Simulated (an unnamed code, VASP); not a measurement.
## PtS2 (1T-PtS2 monolayer) in two plane-wave programs

One calculation is typed for both programs; each brings its own data sets. How far apart do they land? Of the first pair: The structure shown is the start of the unnamed-code relaxation below; VASP solves that cell, so the two are compared at the walk's first step.

Method: plane waves, with VASP 6.6.1 beside it; PBE with D3(BJ), in the unnamed code.

## 1. Starting point

The cell holds 3 atoms: 2 S and 1 Pt. Its edges and angles: a = 3.570 Å, b = 3.570 Å, c = 27.828 Å, α = 90.0°, β = 90.0°, γ = 120.0°. Vacuum lies along c. The height across the vacuum is the one that the program set for its solve, not the one typed.

## 2. The unnamed code: relaxation, PBE with D3(BJ)

The unnamed code runs on its default PAW (the set named soft_2) files.

The two programs are compared at the cell with which this relaxation starts, whose forces are those of its first step.

input.yaml reads:

```yaml
crystal:
  lattice:
    - [3.57, 0.0, 0.0]
    - [-1.785, 3.0917106915, 0.0]
    - [0.0, 0.0, 20.0140863934]
  atoms:
    - { symbol: S, position: [0.6666666667, 0.3333333333, 0.4496832792] }
    - { symbol: Pt, position: [0.0, 0.0, 0.5] }
    - { symbol: S, position: [0.3333333333, 0.6666666667, 0.5503167208] }
  periodic: [true, true, false]
kpoints:
  mp_grid: { grid: [12, 12, 1] }
hamiltonian:
  xc: pbe
  dispersion: d3bj
scf:
  occupations: { method: fermi_dirac, width: 0.05 }
  convergence: { dr2_threshold: 1.0e-09 }
relax:
  f_tol: 0.004
  max_steps: 90
  cell: {}
output:
  write_potential: true
  write_density: true
  volumetric_format: npy
```

On the command line:

```sh
dft run input.yaml --threads 2 --pin off --max-ram 3072MiB --backend cpu --events-out ev --progress --plain --runs-dir out
```

Numbers of over 12 decimals in the logs are rounded to 6 here.

The log of the run:

```text
Warning: crystal.periodic: the lattice vector that does not repeat stood 0.000° off the slab's normal, 20.014 Å along it as the deck builds it. The run solves the slab on a vector along the normal, 27.828 Å long, with every atom where it was (on the deck's vector they left 18.00 Å outside them, and the widest stretch free of ions among them is 1.01 Å). A fractional position that the run reports is one of the run's ce [...]
Warning: relax.cell: scf.convergence.dr2_threshold = 1e-9 eV is looser than the 2.07845082304e-10 eV advised for a relaxation that steers and ends on the stress (1e-10 eV for each atom of the cell: 3, times the square of relax.cell.stress_2d_tol = 0.05 N/m over 12.0 Å (the atoms' height at the walk's start and 5 Å past either face), 4.162e-2 GPa, over a crystal's default 0.05). What an SCF threshold leaves in a stress goes as its square root, and in the free energy as the threshold itself, and one threshold admits the most on a small cell: [figures from the program's tests cut] Set scf.convergence.dr2_threshold to 2.07845082304e-10 eV or tighter. [rest of the remark cut]
crystal.periodic: the lattice vector that does not repeat stood 0.000° off the slab's normal, 20.014 Å along it as the deck builds it. The run solves the slab on a vector along the normal, 27.828 Å long, with every atom where it was (on the deck's vector they left 18.00 Å outside them, and the widest stretch free of ions among them is 1.01 Å). A fractional position that the run reports is one of the run's cell, which [...]
Engine: dft, aarch64-unknown-linux-gnu
Pseudopotentials: kind: paw
Pseudopotential: S, paw, valence charge 6, recommended cutoff 420 eV (normal), S.paw
Pseudopotential: Pt, paw, valence charge 18, recommended cutoff 420 eV (normal), Pt.paw
Functional definition: PBE
  parameter kappa = 0.804
  parameter beta = 0.066725
  exchange = pbe_x(kappa = kappa, mu = beta*pi^2/3)
  correlation = pbe_c(beta = beta)
Crystal: 3 atoms, lattice volume = 307.151 Å³
Basis set: ecut = 420 eV, 5883 PW (Γ), exchange–correlation on 48×48×384 points (8 copies of the dense FFT grid, shifted against one another)
Bands: 19, of which v1, the nominal top of the filled ones, is band 15 counted from 1 (14 counted from 0)
Symmetry: 12 space group operations
Space group: P-3m1 (ITA 164), of the structure as read, at distance tolerance 6.7e-5 Å
k-points: 19 of 144
Non-local potential: S, projectors of the file, l = 0: 2, l = 1: 2, l = 2: 2
[...]
SCF iter   4: F=—  HF=-14329.073075 eV  |F-HF|=—  |Δ(HF+E_count)|=   2.25e-4  Δρ=8.28e-5  dr2=9.85e-6  ethr=4.54e-6  ⟨swp⟩=2.5  Hψ=516  notcnv=0
SCF iter   5: F=—  HF=-14329.072983 eV  |F-HF|=—  |Δ(HF+E_count)|=   9.25e-5  Δρ=3.78e-5  dr2=1.76e-6  ethr=3.28e-8  ⟨swp⟩=3.3  Hψ=853  notcnv=0
SCF iter   6: F=—  HF=-14329.073099 eV  |F-HF|=—  |Δ(HF+E_count)|=   1.16e-4  Δρ=5.24e-6  dr2=5.46e-8  ethr=5.85e-9  ⟨swp⟩=3.1  Hψ=813  notcnv=0
SCF iter   7: F=—  HF=-14329.073099 eV  |F-HF|=—  |Δ(HF+E_count)|=   1.08e-8  Δρ=1.45e-6  dr2=2.33e-9  ethr=1.82e-10  ⟨swp⟩=3.4  Hψ=781  notcnv=0
SCF iter   8: F=-14329.073099 eV  HF=-14329.073099 eV  |F-HF|=3.73e-10  |Δ(HF+E_count)|=  2.09e-10  Δρ=2.71e-7  dr2=1.38e-10  ethr=3.33e-12  ⟨swp⟩=11.6  Hψ=2945  notcnv=0
SCF 3 converged in 8 iterations: F = -14329.073099 eV  dr2 = 1.38e-10
relax step   3: F+E_penalty+E_count = -14329.07309865 eV  Δ(F+E_penalty+E_count) = -1.005e-2 eV  max|allowed force component| = 2.011e-2 eV/Å  Δτ_max = 0.0340 Å  P = -0.203 N/m  Ω = 303.050 Å³  energy of the carried Pulay correction = +1.818e-4 eV  fix = [c, alpha, beta]  reactions: c -0.000 N/m  (8 SCF iters, accepted)
[...]
relax step   4: F+E_penalty+E_count = -14329.07327716 eV  Δ(F+E_penalty+E_count) = -1.785e-4 eV  max|allowed force component| = 8.109e-3 eV/Å  Δτ_max = 0.0012 Å  P = -0.049 N/m  Ω = 302.402 Å³  energy of the carried Pulay correction = +2.107e-4 eV  fix = [c, alpha, beta]  reactions: c -0.000 N/m  (6 SCF iters, accepted)
[...]
relax step   5: F+E_penalty+E_count = -14329.07329216 eV  Δ(F+E_penalty+E_count) = -1.499e-5 eV  max|allowed force component| = 2.092e-4 eV/Å  Δτ_max = 0.0002 Å  P = -0.000 N/m  Ω = 302.265 Å³  energy of the carried Pulay correction = +2.169e-4 eV  fix = [c, alpha, beta]  reactions: c -0.000 N/m  (5 SCF iters, accepted)
[...]
relax step   6: F+E_penalty+E_count = -14329.07311564 eV  Δ(F+E_penalty+E_count) = +1.765e-4 eV  max|allowed force component| = 1.270e-4 eV/Å  Δτ_max = 0.0000 Å  P = -0.004 N/m  Ω = 302.265 Å³  fix = [c, alpha, beta]  reactions: c -0.000 N/m  stress off target by 3.97e-3 N/m on what of the cell is left free  SCF on the basis re-selected at this cell (its energy is not comparable with the rows above)  (5 SCF iters)
basis re-selected at this cell: Δ(F+E_penalty+E_count) = +1.765e-4 eV, ΔP = -0.004 N/m vs the last step (what re-selecting the basis moved, of the pressure what is left beyond the Pulay correction that the steps carried, after the strain that the cell walked since its last selection, with what the two solves' SCF thresholds leave and, on support functions, any second-order correction that the steps lacked; it is no m [...]
SCF converged after 5 iterations
Free energy (F): -14329.073116 eV
Harris-Foulkes:  -14329.073116 eV  (|F-HF|=4.64e-10)
Internal energy: -14329.073116 eV  (E = F + TS)
E sigma→0 (E₀):  -14329.073116 eV
Fermi energy:    -5.422126 eV
--- Per-component energies (eV) ---
  E_band       = -807.653715
  E_kinetic    = 849.615238
  E_local      = -46557.996299  (includes V_loc(G=0)·N_el)
  E_nonlocal   = 255.108638
  E_hartree    = 22710.208413
  E_xc         = -455.602461
  E_vxc        = -477.173479  (∫ρ·V_xc dr)
  E_paw        = -10653.848292  (= ΣΔE_a)
  E_vpaw       = -297.625828  (= ΣTr[D̂ρ^β])
  E_aug_tail   = 0.000193  (compensation charges beyond the density's cutoff)
  E_ewald      = 19524.268919
  E_disp       = -0.827465  (pairwise vdW)
  E_smearing   = -0.000000  (= −TS)
  E_closure    = -0.000000  (closes the sum)
  Σ components = -14329.073116   (vs F -14329.073116, Δ=0.00e0)
--- Forces (eV/Å), atoms counted from 1 ---
  atom   1  S     -0.00000000     0.00000000     0.00012701
  atom   2  Pt     0.00000000    -0.00000000     0.00000000
  atom   3  S     -0.00000000    -0.00000000    -0.00012701
  max |Σ_I F_I| component: 4.63e-18 eV/Å
--- 2D stress c σ (N/m, compression-positive) ---
       -0.003970      -0.000000       0.000000
       -0.000000      -0.003970       0.000000
        0.000000       0.000000      -0.000000
  P = ½ c Tr σ = -0.0040 N/m
--- Band table (eV; the first three rows and the last of 19) ---
  k-point 0: bands = [... 11 lower, -7.1695, -7.0588, -6.5896, -6.5896, -3.1018, -3.1018, -0.9136, -0.5578]
  k-point 1: bands = [... 11 lower, -7.5520, -6.9239, -6.5455, -6.4271, -3.5301, -3.2195, -0.7083, -0.3835]
  k-point 2: bands = [... 11 lower, -8.0785, -6.6541, -6.5212, -6.3671, -4.2769, -3.4395, -0.2259, -0.0330]
  k-point 18: bands = [... 11 lower, -8.8123, -8.6468, -7.0441, -7.0441, -4.1716, -4.1716, 0.5282, 2.6076]
  the weakly bound empty levels are not read free of the cell's end (no_gap_told)
--- Relaxed structure (5 steps of the walk, 5 accepted, 1 SCFs on fresh bases) ---
  F+E_penalty+E_count = -14329.07311564 eV   max|allowed force component| = 1.270e-4 eV/Å   (the final SCF, on the basis selected at the relaxed cell)
  cell:  # Å, volume = 302.2654 Å³
    - [3.541495, 0.0, 0]
    - [-1.770747, 3.067024, 0]
    - [0, 0, 27.828173]
  atoms:
    - { symbol: S, position: [0.666667, 0.333333, 0.314977] }
    - { symbol: Pt, position: [0, 0, 0.359601] }
    - { symbol: S, position: [0.333333, 0.666667, 0.404225] }
```

Run time: 24 s. Hardware: 2 threads of Arm Neoverse V2, shared host.

The column dr2 measures how far the density is from self-consistency, as an energy; F and HF (Harris–Foulkes) agree once it is small.

## 3. VASP: single point, PBE with D3(BJ), start cell, pair 1

The same cell, functional, mesh and smearing now go to VASP, with its own data sets.

Lines of VASP's logs that name or quote its potential files are left out.

INCAR reads:

```
SYSTEM = PtS2
PREC = Accurate
ENCUT = 400
EDIFF = 1E-06
NELM = 120
ISMEAR = -1
SIGMA = 0.05
LREAL = .FALSE.
ALGO = Normal
GGA = PE
IVDW = 12
NBANDS = 17
LASPH = .TRUE.
LORBIT = 11
LWAVE = .FALSE.
LCHARG = .FALSE.
ISIF = 2
LDIPOL = .TRUE.
IDIPOL = 3
DIPOL = 0.5 0.5 0.36
LVHAR = .TRUE.
GGA_COMPAT = .FALSE.
EFERMI = MIDGAP
NELMDL = -8
```

POSCAR reads:

```
PtS2
1.0
    3.5700000000      0.0000000000      0.0000000000
   -1.7850000000      3.0917110000      0.0000000000
    0.0000000000      0.0000000000     27.8281730000
S Pt
2 1
Direct
    0.6666666128      0.3333332255      0.3234132546
    0.3333332255      0.6666664510      0.3957890444
    0.0000000000      0.0000000000      0.3596011495
```

KPOINTS reads:

```
Automatic mesh
0
Gamma
12 12 1
0 0 0
```

PAW data sets: S and Pt (PBE family, release 64).

On the command line:

```sh
mpirun -np 1 vasp_std
```

The log of the run:

```text
[banner, memory and clock lines left out]
running    1 mpi-ranks, on    1 nodes
 distrk:  each k-point on    1 cores,    1 groups
 distr:  one band on    1 cores,    1 groups

 POSCAR found type information on POSCAR S Pt
 POSCAR found :  2 types and       3 ions
 LDA part: xc-table for (Slater+PW92), standard interpolation
 POSCAR, INCAR and KPOINTS ok, starting setup
 FFT: planning ... GRIDC
 FFT: planning ... GRID_SOFT
 FFT: planning ... GRID
 WAVECAR not read
 entering main loop
       N       E                     dE             d eps       ncg     rms          rms(c)
DAV:   1     0.170249581536E+03    0.17025E+03   -0.63307E+03   646   0.750E+02
DAV:   2     0.231327197501E+01   -0.16794E+03   -0.15955E+03  1040   0.161E+02
DAV:   3    -0.159095158420E+02   -0.18223E+02   -0.18003E+02   828   0.689E+01
DAV:   4    -0.162638323764E+02   -0.35432E+00   -0.35395E+00   949   0.108E+01
DAV:   5    -0.162688636510E+02   -0.50313E-02   -0.50302E-02   897   0.127E+00
DAV:   6    -0.162690369421E+02   -0.17329E-03   -0.17327E-03   986   0.220E-01
DAV:   7    -0.162690414822E+02   -0.45401E-05   -0.45401E-05   938   0.280E-02
DAV:   8    -0.162690417276E+02   -0.24540E-06   -0.24513E-06   858   0.566E-03    0.228E+01
DAV:   9    -0.149690852549E+02    0.13000E+01   -0.80184E+00   712   0.257E+01    0.140E+01
DAV:  10    -0.148758907721E+02    0.93194E-01   -0.19076E+00   698   0.135E+01    0.531E+00
DAV:  11    -0.147961444033E+02    0.79746E-01   -0.16050E-01   774   0.421E+00    0.938E-01
DAV:  12    -0.147927655452E+02    0.33789E-02   -0.34894E-02   876   0.152E+00    0.304E-01
DAV:  13    -0.147929900862E+02   -0.22454E-03   -0.19230E-03   857   0.285E-01    0.417E-01
DAV:  14    -0.147931468066E+02   -0.15672E-03   -0.13320E-03   804   0.325E-01    0.314E-01
DAV:  15    -0.147931252304E+02    0.21576E-04   -0.34658E-04   885   0.162E-01    0.191E-01
DAV:  16    -0.147931244029E+02    0.82746E-06   -0.10415E-05   955   0.199E-02    0.172E-01
DAV:  17    -0.147931440337E+02   -0.19631E-04   -0.47524E-05   782   0.332E-02    0.872E-02
DAV:  18    -0.147931620311E+02   -0.17997E-04   -0.23124E-05   833   0.250E-02    0.313E-02
DAV:  19    -0.147931768732E+02   -0.14842E-04   -0.34608E-06   734   0.837E-03    0.143E-02
DAV:  20    -0.147931934506E+02   -0.16577E-04   -0.57149E-06   784   0.966E-03    0.706E-03
DAV:  21    -0.147931989483E+02   -0.54977E-05   -0.58944E-07   720   0.300E-03    0.926E-03
DAV:  22    -0.147932020692E+02   -0.31209E-05   -0.30821E-07   652   0.220E-03    0.424E-03
DAV:  23    -0.147932037697E+02   -0.17005E-05   -0.24093E-07   665   0.155E-03    0.421E-03
DAV:  24    -0.147932043136E+02   -0.54390E-06   -0.65437E-08   743   0.119E-03
   1 F= -.15636155E+02 E0= -.15636155E+02  d E =-.596462E-07
```

Hardware: 1 MPI rank of Intel Xeon 6975P-C (Granite Rapids), shared host.

(Continued in part 2 of 2.)

[Lines on the potential files, build, host, timing and source positions are cut from VASP's logs without a mark.]

[Logs are printed without paths, hosts, clocks, repeated set-up lines and the standing remarks that a program may print on its own settings, such as how far it seeks lower states.]

[Hosts, paths, dates, database ids (printed as entryN), source tags and the programs' standing remarks are cut or masked in the printed files.]

[VASP runs that did not converge can be left out without a line of their own.]
